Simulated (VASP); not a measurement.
Method: PBEsol GGA, VASP's PBE PAW potentials (set 64) (plane waves; VASP).

VASP ran on this input.

KPOINTS:
```
Automatic mesh
0
Gamma
5 5 5
0 0 0
```

### INCAR
```
EDIFF=1E-7   ! SCF stop (eV)
LWAVE=F
NELM=100   ! most electronic steps
LMAXMIX=4   ! l cut-off of mixed one-centre charges
ENCUT=520
LCHARG=F
ISMEAR=0   ! Gaussian
DIPOL=0.123 0.137 0.151
LREAL=F   ! projection in real space or not
SIGMA=0.01   ! width (eV)
GGA=PS   ! PBEsol
LCALCPOL=T
PREC=Accurate
SYSTEM=ZrO2
ISIF=2
LASPH=T   ! aspherical one-centre terms
ALGO=Normal
```

File POSCAR:
```
ZrO2
1
    5.2595969481     0.0000000000     0.0000000000
    0.0000000000     5.0578237777     0.0000000000
    0.0000000000     0.0000000000     5.0759864768
Zr O
4 8
Direct
  0.0307499237   0.7332517787   0.7089514717
  0.9692500763   0.2667482213   0.2089514717
  0.4692500763   0.7332517787   0.2089514717
  0.5307499237   0.2667482213   0.7089514717
  0.2470996743   0.4630063059   0.4594034709
  0.7529003257   0.5369936941  -0.0405965291
  0.2529003257   0.4630063059  -0.0405965291
  0.7470996743   0.5369936941   0.4594034709
  0.3652819878   0.9318231024   0.6876550575
  0.6347180122   0.0681768976   0.1876550575
  0.1347180122   0.9318231024   0.1876550575
  0.8652819878   0.0681768976   0.6876550575
```

POTCAR, in this order: Zr_sv O (PBE.64 set). Program: vasp_std.

The resulting files:

OUTCAR:
```
 ion  position               nearest neighbor table
   1  0.031  0.733  0.709-  12 1.91   9 2.03   6 2.18   5 2.18   8 2.19   7 2.20  11 2.69  11 2.88
                             3 3.43   3 3.43   2 3.48   2 3.48   4 3.53   4 3.53   2 3.72   2 3.72
   2  0.969  0.267  0.209-  11 1.91  10 2.03   5 2.18   6 2.18   7 2.19   8 2.20  12 2.69  12 2.88
                             4 3.43   4 3.43   1 3.48   1 3.48   3 3.53   3 3.53   1 3.72   1 3.72
   3  0.469  0.733  0.209-  10 1.91  11 2.03   8 2.18   7 2.18   6 2.19   5 2.20   9 2.69   9 2.88
                             1 3.43   1 3.43   4 3.48   4 3.48   2 3.53   2 3.53   4 3.72   4 3.72
   4  0.531  0.267  0.709-   9 1.91  12 2.03   7 2.18   8 2.18   5 2.19   6 2.20  10 2.69  10 2.88
                             2 3.43   2 3.43   3 3.48   3 3.48   1 3.53   1 3.53   3 3.72   3 3.72
   5  0.247  0.463  0.459-   2 2.18   1 2.18   4 2.19   3 2.20
   6  0.753  0.537  0.959-   1 2.18   2 2.18   3 2.19   4 2.20
   7  0.253  0.463  0.959-   4 2.18   3 2.18   2 2.19   1 2.20
   8  0.747  0.537  0.459-   3 2.18   4 2.18   1 2.19   2 2.20
   9  0.365  0.932  0.688-   4 1.91   1 2.03   3 2.69   3 2.88
  10  0.635  0.068  0.188-   3 1.91   2 2.03   4 2.69   4 2.88
  11  0.135  0.932  0.188-   2 1.91   3 2.03   1 2.69   1 2.88
  12  0.865  0.068  0.688-   1 1.91   4 2.03   2 2.69   2 2.88
  LATTYP: Found a simple orthorhombic cell.
 ALAT       =     5.0578237777
 B/A-ratio  =     1.0035910107
 C/A-ratio  =     1.0398932781
 Subroutine PRICEL returns:
 Original cell was already a primitive cell.
 Subroutine GETGRP returns: Found  4 space group operations
The static configuration has the point symmetry C_1 .
...
```

### OSZICAR
```
       N       E                     dE             d eps       ncg     rms          rms(c)
DAV:   1     0.961244374965E+03    0.96124E+03   -0.54507E+04  3078   0.173E+03
DAV:   2    -0.571068677706E+02   -0.10184E+04   -0.98741E+03  3793   0.483E+02
DAV:   3    -0.134707390635E+03   -0.77601E+02   -0.77249E+02  4073   0.128E+02
DAV:   4    -0.140292735900E+03   -0.55853E+01   -0.55780E+01  4780   0.274E+01
DAV:   5    -0.140525206503E+03   -0.23247E+00   -0.23244E+00  3932   0.459E+00    0.601E+01
DAV:   6    -0.118915373562E+03    0.21610E+02   -0.11953E+02  3801   0.506E+01    0.263E+01
DAV:   7    -0.118967667438E+03   -0.52294E-01   -0.93006E+00  4260   0.127E+01    0.139E+01
DAV:   8    -0.118908828811E+03    0.58839E-01   -0.74080E-01  3842   0.437E+00    0.126E+00
DAV:   9    -0.118903165781E+03    0.56630E-02   -0.15711E-01  3588   0.160E+00    0.715E-01
DAV:  10    -0.118902601326E+03    0.56446E-03   -0.23906E-02  3675   0.854E-01    0.290E-01
DAV:  11    -0.118903017723E+03   -0.41640E-03   -0.25038E-03  3988   0.269E-01    0.627E-02
DAV:  12    -0.118902984585E+03    0.33139E-04   -0.60309E-04  3972   0.109E-01    0.413E-02
DAV:  13    -0.118902971586E+03    0.12998E-04   -0.19805E-04  3604   0.697E-02    0.290E-02
DAV:  14    -0.118902966389E+03    0.51979E-05   -0.27688E-05  3716   0.267E-02    0.336E-03
DAV:  15    -0.118902967073E+03   -0.68451E-06   -0.46502E-06  4124   0.965E-03    0.303E-03
DAV:  16    -0.118902966919E+03    0.15410E-06   -0.45180E-07  2980   0.351E-03    0.122E-03
DAV:  17    -0.118902966812E+03    0.10670E-06   -0.84849E-08  2276   0.161E-03    0.307E-04
DAV:  18    -0.118902966800E+03    0.12154E-07   -0.29739E-08  2236   0.792E-04
   1 F= -.11890297E+03 E0= -.11890297E+03  d E =-.288958-100
```

### OUTCAR
```
------------------------ aborting loop because EDIFF is reached ----------------------------------------
  FORCE on cell =-STRESS in cart. coord.  units (eV):
  Direction    XX          YY          ZZ          XY          YZ          ZX
  --------------------------------------------------------------------------------------
  Total        5.8997912      6.4438336      0.2099989      0.0000000      0.0000000      0.0000000
  in kB       70.0020256     76.4571819      2.4916731      0.0000000      0.0000000      0.0000000
  external PRESSURE =      49.6502935 kB  Pullay stress =       0.0000000 kB
  volume of cell :      135.03
      direct lattice vectors                 reciprocal lattice vectors
     5.259596948  0.000000000  0.000000000     0.190128637  0.000000000  0.000000000
     0.000000000  5.057823778  0.000000000     0.000000000  0.197713492  0.000000000
     0.000000000  0.000000000  5.075986477     0.000000000  0.000000000  0.197006041
 POSITION                                       TOTAL-FORCE (eV/Angst)
 -----------------------------------------------------------------------------------
      0.16173      3.70866      3.59863        -0.079100     -2.221838      0.252177
      5.09786      1.34917      1.06063         0.079100      2.221838      0.252177
      2.46807      3.70866      1.06063         0.079100     -2.221838      0.252177
      2.79153      1.34917      3.59863        -0.079100      2.221838      0.252177
      1.29964      2.34180      2.33193        -0.012494     -0.277826      0.028413
      3.95995      2.71602      4.86992         0.012494      0.277826      0.028413
      1.33015      2.34180      4.86992         0.012494     -0.277826      0.028413
      3.92944      2.71602      2.33193        -0.012494      0.277826      0.028413
      1.92124      4.71300      3.49053        -0.006987     -1.521909     -0.280589
      3.33836      0.34483      0.95253         0.006987      1.521909     -0.280589
      0.70856      4.71300      0.95253         0.006987     -1.521909     -0.280589
      4.55103      0.34483      3.49053        -0.006987      1.521909     -0.280589
 -----------------------------------------------------------------------------------
    total drift:                               -0.000000      0.000000      0.001179
  FREE ENERGIE OF THE ION-ELECTRON SYSTEM (eV)
  ---------------------------------------------------
  free  energy   TOTEN  =      -118.9029668001 eV

  energy  without entropy=     -118.9029668001  energy(sigma->0) =     -118.90296680

            Ionic dipole moment: p[ion]=(     1.00984    -5.82661   -65.66765 ) |e| Angst

 Total electronic dipole moment: p[elc]=(     0.00000    -0.00000     2.98945 ) |e| Angst
```
(Selected blocks of OUTCAR.)

OUTCAR:
```
 val. band max:        6.0375479943   @ k =   0.0000   0.4000   0.0000

 cond. band min:      10.0259449056   @ k =   0.0000   0.0000   0.0000


 Fermi energy:         6.1866074725

 k-point     1 :       0.0000    0.0000    0.0000
  band No.  band energies     occupation
      1     -41.0232      2.00000
      2     -40.9591      2.00000
      3     -40.9582      2.00000
      4     -40.9571      2.00000
      5     -19.8754      2.00000
      6     -19.8087      2.00000
      7     -19.5745      2.00000
      8     -19.4295      2.00000
      9     -19.4202      2.00000
     10     -19.2049      2.00000
     11     -19.1492      2.00000
     12     -19.1285      2.00000
     13     -19.1001      2.00000
     14     -19.0795      2.00000
     15     -18.9944      2.00000
     16     -18.9430      2.00000
     17     -11.3491      2.00000
     18     -10.5387      2.00000
     19      -9.9386      2.00000
     20      -9.7753      2.00000
     21      -9.4312      2.00000
     22      -9.3990      2.00000
     23      -8.9641      2.00000
     24      -8.9545      2.00000
     25       1.0509      2.00000
     26       1.1435      2.00000
     27       1.8897      2.00000
     28       2.1162      2.00000
     29       2.2561      2.00000
     30       2.2657      2.00000
     31       2.6243      2.00000
     32       2.7830      2.00000
     33       3.0276      2.00000
     34       3.4885      2.00000
     35       3.4937      2.00000
     36       3.8342      2.00000
     37       4.0799      2.00000
     38       4.2379      2.00000
     39       4.3602      2.00000
     40       4.4862      2.00000
     41       4.8459      2.00000
     42       5.4054      2.00000
     43       5.4854      2.00000
     44       5.5197      2.00000
     45       5.7101      2.00000
     46       5.7605      2.00000
     47       5.8792      2.00000
     48       5.9104      2.00000
     49      10.0259      0.00000
     50      10.6895      0.00000
     51      11.1520      0.00000
...
```

The structure comes from a computed database's ZrO2 entry (Pca2_1); how it stands against other phases isn't given here. It was relaxed first.
